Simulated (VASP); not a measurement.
These are PBE GGA, VASP's PBE PAW potentials (set 64) (plane waves; VASP) values and carry that method's errors.

VASP ran on this input.

### KPOINTS
```
Automatic mesh
0
Gamma
8 8 1
0 0 0
```

### INCAR
```
# general
SYSTEM  = Pd(210) slab
PREC    = Normal
ENCUT   = 400   # plane-wave cut-off (eV)
LREAL   = F   # projection in real space or not
LASPH   = T

# electronic loop
EDIFF   = 1E-6   # SCF stop (eV)
NELM    = 100   # most electronic steps
NELMIN  = 4
ALGO    = Normal   # blocked Davidson
LMAXMIX = 4

# smearing
ISMEAR  = 1
SIGMA   = 0.1

# functional
GGA     = PE

# output
LWAVE   = F
LCHARG  = F
LORBIT  = 11
LVHAR   = T

# other
LDIPOL  = T
IDIPOL  = 3
DIPOL   = 0.5 0.5 0.5
```

File POSCAR:
```
Pd(210) slab
1
    4.8293196743     0.0000000000     0.0000000000
    3.2195464495     3.5995621054     0.0000000000
    0.0000000000     0.0000000000    25.7853510135
Pd
12
Direct
  0.3477517864   0.3477517864   0.3160392422
  0.6497441072   0.6497441072   0.3452280469
  0.9528227099   0.9528227099   0.3779810317
  0.2507750863   0.2507750863   0.4146780970
  0.5498731351   0.5498731351   0.4485474414
  0.8499096176   0.8499096176   0.4832543625
  0.1500903824   0.1500903824   0.5167456375
  0.4501268649   0.4501268649   0.5514525586
  0.7492249137   0.7492249137   0.5853219030
  0.0471772901   0.0471772901   0.6220189683
  0.3502558928   0.3502558928   0.6547719531
  0.6522482136   0.6522482136   0.6839607578
```

POTCAR, in this order: Pd (PBE.64 set). Program: vasp_std. Read from the step before: WAVECAR.

The resulting files:

File OSZICAR:
```
       N       E                     dE             d eps       ncg     rms          rms(c)
DAV:   1    -0.590463228180E+02   -0.59046E+02   -0.12145E-02  3872   0.540E-01    0.620E-01
DAV:   2    -0.592305226611E+02   -0.18420E+00   -0.89016E-01  3680   0.467E+00    0.473E+00
DAV:   3    -0.590420794345E+02    0.18844E+00   -0.63309E-01  3824   0.411E+00    0.218E-01
DAV:   4    -0.590429165612E+02   -0.83713E-03   -0.67796E-03  3128   0.379E-01    0.828E-02
DAV:   5    -0.590429653047E+02   -0.48744E-04   -0.28303E-04  3256   0.104E-01    0.258E-02
DAV:   6    -0.590429698327E+02   -0.45279E-05   -0.42530E-05  3256   0.482E-02    0.232E-02
DAV:   7    -0.590429674806E+02    0.23521E-05   -0.12610E-05  3224   0.277E-02    0.140E-02
DAV:   8    -0.590429688200E+02   -0.13395E-05   -0.33792E-06  1968   0.132E-02    0.150E-02
DAV:   9    -0.590429682662E+02    0.55382E-06   -0.32491E-06  1904   0.140E-02
   1 F= -.59042968E+02 E0= -.59042274E+02  d E =-.208346E-02
```

File OUTCAR:
```
------------------------ aborting loop because EDIFF is reached ----------------------------------------
  FORCE on cell =-STRESS in cart. coord.  units (eV):
  Direction    XX          YY          ZZ          XY          YZ          ZX
  --------------------------------------------------------------------------------------
  Total       -5.4743357     -4.9692366     -1.7796905     -0.2823586      0.0600724      0.1343263
  in kB      -19.5674097    -17.7619887     -6.3613075     -1.0092596      0.2147220      0.4801346
  external PRESSURE =     -14.5635686 kB  Pullay stress =       0.0000000 kB
  volume of cell :      448.24
      direct lattice vectors                 reciprocal lattice vectors
     4.829319674  0.000000000  0.000000000     0.207068504 -0.185207713  0.000000000
     3.219546450  3.599562105  0.000000000     0.000000000  0.277811570  0.000000000
     0.000000000  0.000000000 25.785351014     0.000000000  0.000000000  0.038781710
 POSITION                                       TOTAL-FORCE (eV/Angst)
 -----------------------------------------------------------------------------------
      2.79901      1.25175      8.14918        -0.073330     -0.032794      0.041453
      5.22970      2.33879      8.90183         0.015206      0.006800     -0.008188
      7.66914      3.42974      9.74637         0.084913      0.037974      0.063201
      2.01846      0.90268     10.69262        -0.013195     -0.005901      0.126928
      4.42586      1.97930     11.56595        -0.025330     -0.011328     -0.038373
      6.84081      3.05930     12.46088         0.028787      0.012874     -0.046612
      1.20806      0.54026     13.32447        -0.028787     -0.012874      0.046612
      3.62301      1.62026     14.21940         0.025330      0.011328      0.038373
      6.03041      2.69688     15.09273         0.013195      0.005901     -0.126928
      0.37972      0.16982     16.03898        -0.084913     -0.037974     -0.063201
      2.81916      1.26077     16.88352        -0.015206     -0.006800      0.008188
      5.24986      2.34781     17.63617         0.073330      0.032794     -0.041453
 -----------------------------------------------------------------------------------
    total drift:                                0.000000      0.000000      0.000000
  FREE ENERGIE OF THE ION-ELECTRON SYSTEM (eV)
  ---------------------------------------------------
  free  energy   TOTEN  =       -59.0429682662 eV

  energy  without entropy=      -59.0408848087  energy(sigma->0) =      -59.04227378

 total charge

# of ion       s       p       d       tot
------------------------------------------
    1        0.420   0.235   8.571   9.225
    2        0.449   0.337   8.481   9.267
    3        0.467   0.404   8.453   9.324
    4        0.465   0.438   8.455   9.358
    5        0.463   0.429   8.454   9.345
    6        0.468   0.431   8.454   9.353
    7        0.468   0.431   8.454   9.353
    8        0.463   0.429   8.454   9.345
    9        0.465   0.438   8.455   9.358
   10        0.467   0.404   8.453   9.324
   11        0.449   0.337   8.481   9.267
   12        0.420   0.235   8.571   9.225
--------------------------------------------------
tot          5.463   4.549 101.735 111.747
```
(Selected blocks of OUTCAR.)

**OUTCAR**
```
 val. band max:        0.9372059683   @ k =   0.3750  -0.0000   0.0000

 cond. band min:       0.9477090502   @ k =   0.1250   0.0000   0.0000


 Fermi energy:         0.9421016930

 k-point     1 :       0.0000    0.0000    0.0000
  band No.  band energies     occupation
      1      -5.5109      2.00000
      2      -4.5894      2.00000
      3      -3.8670      2.00000
      4      -3.6214      2.00000
      5      -3.5359      2.00000
      6      -3.2702      2.00000
      7      -3.0803      2.00000
      8      -3.0098      2.00000
      9      -3.0033      2.00000
     10      -2.9377      2.00000
     11      -2.7456      2.00000
     12      -2.6719      2.00000
     13      -2.6393      2.00000
     14      -2.6371      2.00000
     15      -2.5542      2.00000
     16      -2.4922      2.00000
     17      -2.4221      2.00000
     18      -2.2593      2.00000
     19      -2.2212      2.00000
     20      -2.2185      2.00000
     21      -2.1713      2.00000
     22      -2.0392      2.00000
     23      -1.8966      2.00000
     24      -1.8953      2.00000
     25      -1.8735      2.00000
     26      -1.7118      2.00000
     27      -1.6963      2.00000
     28      -1.6507      2.00000
     29      -1.5794      2.00000
     30      -1.5316      2.00000
     31      -1.2744      2.00000
     32      -1.2488      2.00000
     33      -1.2128      2.00000
     34      -1.1529      2.00000
     35      -1.0864      2.00000
     36      -0.9090      2.00000
     37      -0.5843      2.00000
     38      -0.5174      2.00000
     39      -0.4678      2.00000
     40      -0.4489      2.00000
     41      -0.3154      2.00000
     42      -0.2548      2.00000
     43      -0.2125      2.00000
     44      -0.1743      2.00000
     45      -0.0878      2.00000
     46      -0.0688      2.00000
     47      -0.0261      2.00000
     48       0.0443      2.00000
     49       0.0860      2.00000
     50       0.1631      2.00000
     51       0.2050      2.00000
...
```

The run did not end as a converged relaxation.

The cell is a thin slab with vacuum, built from Pd (fcc): (210) face.
